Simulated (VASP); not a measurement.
```
Nb3Si
1.0
    5.09330     0.00000     0.00000
    0.00000     5.09330     0.00000
    0.00000     0.00000     5.09330
Nb Si
6 2
Direct
  0.00000   0.50000   0.75000
  0.00000   0.50000   0.25000
  0.75000   0.00000   0.50000
  0.25000   0.00000   0.50000
  0.50000   0.75000   0.00000
  0.50000   0.25000   0.00000
  0.50000   0.50000   0.50000
  0.00000   0.00000   0.00000
```

These are r2SCAN meta-GGA, VASP's PBE PAW potentials (set 64) (plane waves; VASP) values and carry that method's errors. Numerical set-up: 400 eV cut-off, 6×6×6 Γ-centred mesh, first-order Methfessel-Paxton smearing of 0.10 eV, potentials Nb_sv Si.

Predict the energy per atom (σ→0), band gap (on the k-mesh) with the smallest direct gap where there is one.

```json
{
 "band gap (on the k-mesh)": "none (metal, semimetal or under 0.01 eV)",
 "energy per atom (σ→0)": "-21.236 eV/atom"
}
```

The absolute energy has meaning only against runs of the same code, potentials and settings.

The structure comes from a computed database's Nb3Si entry (Pm-3n); how it stands against other phases isn't given here. It was relaxed first. The start is the result of an earlier pass.
